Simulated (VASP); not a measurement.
Energy against volume of Mg$_{2}$Si (antifluorite). Computed with PBEsol GGA, VASP's PBE PAW potentials (set 64) (plane waves; VASP). Run with 520 eV cut-off, 7×7×7 Γ-centred mesh, Gaussian smearing of 0.050 eV, potentials Mg Si.

```tsv
V (Å³/atom)	E (eV/atom)
19.799	-3.20583
20.430	-3.21745
21.062	-3.22120
21.694	-3.21819
```

**Question.** Fit these four points and predict the energy of the run at 22.326 Å³/atom.

**Answer.** A cubic in V^(−2/3), the third-order Birch-Murnaghan form, passes through the four points with V0 = 21.08 Å³/atom and B0 = 57 GPa, and gives -3.2094 eV/atom there. The run gave -3.2094 eV/atom, +0.0 meV/atom from the fit; all five points give B0 = 57 GPa.

The compound is Mg2Si in the antifluorite structure. It was relaxed first.
